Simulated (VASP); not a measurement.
# TlFeS3 (Pm-3m) in VASP: single point with PBEsol

Aim: the single point of TlFeS3 with PBEsol.

Program: VASP 6.6.1. These are calculated values, not measurements. Logs are shortened: lines on timing, memory, paths and dates and some standing lists are left out, and cuts for length are marked.

### Step 1. The cell of the first run

It takes space group Pm-3m (No. 221, cubic). The conventional cell has a = 4.478 Å, b = 4.478 Å, c = 4.478 Å, α = 90.00°, β = 90.00°, γ = 90.00°. Within 4.2 Å of Tl (site symmetry m-3m) lie 12 S at 3.17 Å and 8 Fe at 3.88 Å. Within 3.0 Å of Fe (site symmetry m-3m) lie 6 S at 2.24 Å. S (site symmetry 4/mmm) has 2 Fe at 2.24 Å within 3.0 Å.

### Step 2. Single point, PBEsol

The input, INCAR:

```
  PREC = Accurate
  ENCUT = 520
  EDIFF = 1E-6
  ISMEAR = 0
  SIGMA = 0.08
  LREAL = False
  LASPH = True
  NELM = 80
  ALGO = Normal
  ISIF = 2
  LWAVE = False
  LCHARG = False
  GGA = PS
  NBANDS = 28
```

The input, KPOINTS:

```
Automatic mesh
0
Gamma
  6 6 6
```

The input, POSCAR:

```
TlFeS3
1.0
    0.0000000000     -4.4777938500      0.0000000000
    0.0000000000      0.0000000000      4.4777938500
   -4.4777938500      0.0000000000      0.0000000000
Tl Fe S
1 1 3
Direct
    0.0000000000      0.0000000000      0.0000000000
    0.5000000000      0.5000000000      0.5000000000
    0.5000000000      0.5000000000      0.0000000000
    0.5000000000      0.0000000000      0.5000000000
    0.0000000000      0.5000000000      0.5000000000
```

Potentials or basis: VASP PAW PBE potentials, release 64 (Tl_d, Fe, S).

Launch:

```console
> cat potpaw_PBE.64/Tl_d/POTCAR potpaw_PBE.64/Fe/POTCAR potpaw_PBE.64/S/POTCAR > POTCAR
> mpirun -np 1 vasp_std > vasp.out
```

OUTCAR:

```text
PREC = Accurate
   ENCUT = 520
   EDIFF = 1E-6
   ISMEAR = 0
   LREAL = False
   LASPH = True
   NELM = 80
   ISIF = 2
   GGA = PS

 ion  position               nearest neighbor table
   1  0.000  0.000  0.000-   3 3.17   4 3.17   5 3.17   4 3.17   5 3.17   3 3.17   5 3.17   5 3.17
                             3 3.17   4 3.17   4 3.17   3 3.17
   2  0.500  0.500  0.500-   3 2.24   4 2.24   5 2.24   3 2.24   4 2.24   5 2.24
   3  0.500  0.500  0.000-   2 2.24   2 2.24   1 3.17   1 3.17   1 3.17   1 3.17
   4  0.500  0.000  0.500-   2 2.24   2 2.24   1 3.17   1 3.17   1 3.17   1 3.17
   5  0.000  0.500  0.500-   2 2.24   2 2.24   1 3.17   1 3.17   1 3.17   1 3.17

  LATTYP: Found a simple cubic cell.
 ALAT       =     4.4777938500

  Lattice vectors:

 A1 = (   0.0000000000,  -4.4777938500,   0.0000000000)
 A2 = (   0.0000000000,   0.0000000000,   4.4777938500)
 A3 = (  -4.4777938500,   0.0000000000,   0.0000000000)

Analysis of symmetry for initial positions (statically):
=====================================================================
 Subroutine PRICEL returns:
 Original cell was already a primitive cell.

 Routine SETGRP: Setting up the symmetry group for a
 simple cubic supercell.

 Subroutine GETGRP returns: Found 48 space group operations
 (whereof 48 operations were pure point group operations)
 out of a pool of 48 trial point group operations.

The static configuration has the point symmetry O_h .

Analysis of symmetry for dynamics (positions and initial velocities):
=====================================================================
 Subroutine PRICEL returns:
 Original cell was already a primitive cell.

 Routine SETGRP: Setting up the symmetry group for a
 simple cubic supercell.

 Subroutine GETGRP returns: Found 48 space group operations
 (whereof 48 operations were pure point group operations)
 out of a pool of 48 trial point group operations.

The dynamic configuration has the point symmetry O_h .

 Subroutine INISYM returns: Found 48 space group operations
 (whereof 48 operations are pure point group operations),
 and found     1 'primitive' translations

----------------------------------------------------------------------------------------

                                     Primitive cell

  volume of cell :      89.7826

  direct lattice vectors                    reciprocal lattice vectors
     0.000000000 -4.477793850  0.000000000     0.000000000 -0.223324260  0.000000000
     0.000000000  0.000000000  4.477793850     0.000000000  0.000000000  0.223324260
    -4.477793850  0.000000000  0.000000000    -0.223324260  0.000000000  0.000000000

  length of vectors
     4.477793850  4.477793850  4.477793850     0.223324260  0.223324260  0.223324260

  position of ions in fractional coordinates (direct lattice)
     0.000000000  0.000000000  0.000000000
     0.500000000  0.500000000  0.500000000
     0.500000000  0.500000000  0.000000000
     0.500000000  0.000000000  0.500000000
     0.000000000  0.500000000  0.500000000

  ion indices of the primitive-cell ions
   primitive index   ion index
                 1           1
                 2           2
                 3           3
                 4           4
                 5           5

----------------------------------------------------------------------------------------

 KPOINTS: Automatic mesh

Automatic generation of k-mesh.
 Grid dimensions read from file:
 generate k-points for:    6    6    6

 Generating k-lattice:

  Cartesian coordinates                     Fractional coordinates (reciprocal lattice)
     0.000000000 -0.037220710  0.000000000     0.166666667  0.000000000  0.000000000
     0.000000000  0.000000000  0.037220710     0.000000000  0.166666667  0.000000000
    -0.037220710  0.000000000  0.000000000     0.000000000  0.000000000  0.166666667

  Length of vectors
     0.037220710  0.037220710  0.037220710

  Shift w.r.t. Gamma in fractional coordinates (k-lattice)
     0.000000000  0.000000000  0.000000000

 Subroutine IBZKPT returns following result:
 ===========================================

 Found     20 irreducible k-points:

 Following reciprocal coordinates:
            Coordinates               Weight
  0.000000  0.000000  0.000000      1.000000
  0.166667  0.000000  0.000000      6.000000
  0.333333  0.000000  0.000000      6.000000
  0.500000  0.000000  0.000000      3.000000
  0.166667  0.166667  0.000000     12.000000
  0.333333  0.166667  0.000000     24.000000
[... 12 lines left out ...]
  0.500000  0.500000  0.333333      6.000000
  0.500000  0.500000  0.500000      1.000000
   k-points           NKPTS =     20   k-points in BZ     NKDIM =     20   number of bands    NBANDS=     28
   number of dos      NEDOS =    301   number of ions     NIONS =      5
   total plane-waves  NPLWV =  46656
   dimension x,y,z NGX =    36 NGY =   36 NGZ =   36
   dimension x,y,z NGXF=    72 NGYF=   72 NGZF=   72
   ions per type =               1   1   3
   NGX,Y,Z   is equivalent  to a cutoff of  13.37, 13.37, 13.37 a.u.
   NGXF,Y,Z  is equivalent  to a cutoff of  26.73, 26.73, 26.73 a.u.
 SYSTEM =  unknown system
   PREC   = accura    normal or accurate (medium, high low for compatibility)
   ISTART =      0    job   : 0-new  1-cont  2-samecut
   ICHARG =      2    charge: 1-file 2-atom 10-const
   ISPIN  =      1    spin polarized calculation?
   LNONCOLLINEAR =      F non collinear calculations
   LSORBIT =      F    spin-orbit coupling
   LASPH  =      T    aspherical Exc in radial PAW
   ENCUT  =  520.0 eV  38.22 Ry    6.18 a.u.   8.33  8.33  8.33*2*pi/ulx,y,z
   NELM   =     80;   NELMIN=  2; NELMDL= -5     # of ELM steps
   EDIFF  = 0.1E-05   stopping-criterion for ELM
   LREAL  =      F    real-space projection
   EDIFFG = 0.1E-04   stopping-criterion for IOM
   NSW    =      0    number of steps for IOM
   IBRION =     -1    ionic relax: 0-MD 1-quasi-New 2-CG
   NFREE  =      0    steps in history (QN), initial steepest desc. (CG)
   ISIF   =      2    stress and relaxation
   ISYM   =      2    0-nonsym 1-usesym 2-fastsym
   POTIM  = 0.5000    time-step for ionic-motion
   TEBEG  =    0.0;   TEEND  =   0.0 temperature during run
   PSTRESS=    0.0 pullay stress
   NELECT =      39.0000    total number of electrons
   NUPDOWN=      -1.0000    fix difference up-down
   EMIN   =  10.00;   EMAX   =-10.00  energy-range for DOS
   EFERMI =   0.00;   METHOD = LEGACY
   ISMEAR =     0;   SIGMA  =   0.08  broadening in eV -4-tet -1-fermi 0-gaus
   EFERMI_NEDOS =   21; number of points for ismear=-14 and -15
   IALGO  =     38    algorithm
   IMIX   =      4    mixing-type and parameters
     AMIX     =   0.40;   BMIX     =  1.00
     AMIX_MAG =   1.60;   BMIX_MAG =  1.00
  volume/ion in A,a.u.               =      17.96       121.18
  Fermi-wavevector in a.u.,A,eV,Ry     =   1.239840  2.342958 20.914916  1.537203
  Thomas-Fermi vector in A             =   2.374306
   LORBIT       =      0    0 simple, 1 ext, 2 COOP (PROOUT), +10 PAW based schemes
   GGA     = PS    functional components
   LHFCALC =     F    Hartree Fock is set to
   AEXX    =    0.0000 exact exchange contribution
   IVDW    =     0    specifies the selected vdW correction
   LEPSILON=     F    determine dielectric tensor
   LRPA    =     F    only Hartree local field effects (RPA)
 non-spin polarized calculation
 Gauss-broadening in eV      SIGMA  =   0.08
  energy-cutoff  :      520.00
  volume of cell :       89.78
 maximum number of plane-waves:      2469
 NGX is ok and might be reduce to    36
   NGX = 17   NGY = 17   NGZ = 17

 number of electron      39.0000013 magnetization

 Free energy of the ion-electron system (eV)
  ---------------------------------------------------
  ext. energy  EPLUGINS =         0.00000000
  ---------------------------------------------------
  free energy    TOTEN  =       -24.13353094 eV

  energy without entropy =      -24.10173422  energy(sigma->0) =      -24.11763258

 E-fermi :   5.9431     XC(G=0): -11.0042

 val. band max:        5.9226216931   @ k =   0.3333   0.3333   0.0000
 cond. band min:       5.9551156296   @ k =   0.5000   0.3333   0.0000
 fundamental gap:      0.0324939365
 Fermi energy:         5.9430776403

 k-point     1 :       0.0000    0.0000    0.0000
  band No.  band energies     occupation
      1      -8.5663      2.00000
      2      -5.9758      2.00000
      3      -5.9758      2.00000
      4      -4.3964      2.00000
      5      -4.3964      2.00000
      6      -4.3964      2.00000
[... 20 lines left out ...]
     27      13.3043      0.00000
     28      13.3043      0.00000

 k-point     2 :       0.1667    0.0000    0.0000
  band No.  band energies     occupation
      1      -8.4245      2.00000
      2      -6.1048      2.00000
      3      -5.9292      2.00000
      4      -4.4139      2.00000
      5      -4.4139      2.00000
      6      -4.3953      2.00000
[... 20 lines left out ...]
     27      12.3803      0.00000
     28      12.8471      0.00000

 k-point     3 :       0.3333    0.0000    0.0000
  band No.  band energies     occupation
      1      -8.0475      2.00000
      2      -6.4856      2.00000
      3      -5.8249      2.00000
      4      -4.4481      2.00000
      5      -4.4481      2.00000
      6      -4.4106      2.00000
[... 20 lines left out ...]
     27      13.0682      0.00000
     28      14.2294      0.00000

 k-point     4 :       0.5000    0.0000    0.0000
  band No.  band energies     occupation
      1      -7.7352      2.00000
      2      -6.8138      2.00000
      3      -5.7654      2.00000
      4      -4.4782      2.00000
      5      -4.4649      2.00000
      6      -4.4649      2.00000
[... 20 lines left out ...]
     27      14.4930      0.00000
     28      14.5527      0.00000

 k-point     5 :       0.1667    0.1667    0.0000
  band No.  band energies     occupation
      1      -8.2856      2.00000
      2      -6.1223      2.00000
      3      -5.9944      2.00000
      4      -4.4334      2.00000
      5      -4.4140      2.00000
      6      -4.4108      2.00000
[... 20 lines left out ...]
     27      12.3316      0.00000
     28      13.0564      0.00000

 k-point     6 :       0.3333    0.1667    0.0000
  band No.  band energies     occupation
      1      -7.9173      2.00000
      2      -6.4404      2.00000
      3      -5.9509      2.00000
      4      -4.4550      2.00000
      5      -4.4460      2.00000
      6      -4.4093      2.00000
[... 339 lines left out ...]
      5      -4.3905      2.00000
      6      -4.3336      2.00000
[... 20 lines left out ...]
     27      12.9672      0.00000
     28      14.6799      0.00000

 k-point    18 :       0.5000    0.3333    0.3333
  band No.  band energies     occupation
      1      -6.9209      2.00000
      2      -6.5685      2.00000
      3      -6.4063      2.00000
      4      -4.3801      2.00000
      5      -4.3690      2.00000
      6      -4.2595      2.00000
[... 20 lines left out ...]
     27      13.5996      0.00000
     28      13.8908      0.00000

 k-point    19 :       0.5000    0.5000    0.3333
  band No.  band energies     occupation
      1      -6.6879      2.00000
      2      -6.5574      2.00000
      3      -6.5574      2.00000
      4      -4.3678      2.00000
      5      -4.3422      2.00000
      6      -4.2160      2.00000
[... 20 lines left out ...]
     27      13.4366      0.00000
     28      13.4366      0.00000

 k-point    20 :       0.5000    0.5000    0.5000
  band No.  band energies     occupation
      1      -6.5676      2.00000
      2      -6.5676      2.00000
      3      -6.5676      2.00000
      4      -4.3405      2.00000
      5      -4.3405      2.00000
      6      -4.1266      2.00000
[... 20 lines left out ...]
     27      13.5515      0.00000
     28      13.5515      0.00000

------------------------ aborting loop because EDIFF is reached ----------------------------------------

  FORCE on cell =-STRESS in cart. coord.  units (eV):
  Direction    XX          YY          ZZ          XY          YZ          ZX
  --------------------------------------------------------------------------------------
  -------------------------------------------------------------------------------------
  Total        0.2687930      0.2687930      0.2687930      0.0000000      0.0000000      0.0000000
  in kB        4.7966307      4.7966307      4.7966307      0.0000000      0.0000000      0.0000000
  external PRESSURE =       4.7966307 kB  Pullay stress =       0.0000000 kB

 VOLUME and BASIS-vectors are now :
 -----------------------------------------------------------------------------
  energy-cutoff  :      520.00
  volume of cell :       89.78
      direct lattice vectors                 reciprocal lattice vectors
     0.000000000 -4.477793850  0.000000000     0.000000000 -0.223324260  0.000000000
     0.000000000  0.000000000  4.477793850     0.000000000  0.000000000  0.223324260
    -4.477793850  0.000000000  0.000000000    -0.223324260  0.000000000  0.000000000

 POSITION                                       TOTAL-FORCE (eV/Angst)
 -----------------------------------------------------------------------------------
      0.00000      0.00000      0.00000         0.000000      0.000000      0.000000
     -2.23890     -2.23890      2.23890         0.000000      0.000000      0.000000
      0.00000     -2.23890      2.23890         0.000000      0.000000      0.000000
     -2.23890     -2.23890      0.00000         0.000000      0.000000      0.000000
     -2.23890      0.00000      2.23890         0.000000      0.000000      0.000000
 -----------------------------------------------------------------------------------
    total drift:                               -0.000000     -0.000000      0.000000

  FREE ENERGIE OF THE ION-ELECTRON SYSTEM (eV)
  ---------------------------------------------------
  free  energy   TOTEN  =       -24.1335309415 eV

  energy  without entropy=      -24.1017342245  energy(sigma->0) =      -24.11763258
```

Wall time 61 s (1 thread of AMD EPYC 9R45 (Zen 5), shared host); peak memory 0.19 GiB.

Results:

```yaml
Free_energy: -24.1335 eV
Pressure: 0.5 GPa
```

Caveat: the PAW data sets were made with another functional, which shifts forces and pressure a little; spin-orbit coupling is left out, which moves the levels of the heavy elements; the run has no spin polarisation. Spin polarisation is off, so any magnetic state and its effect on volume and gap are missing.
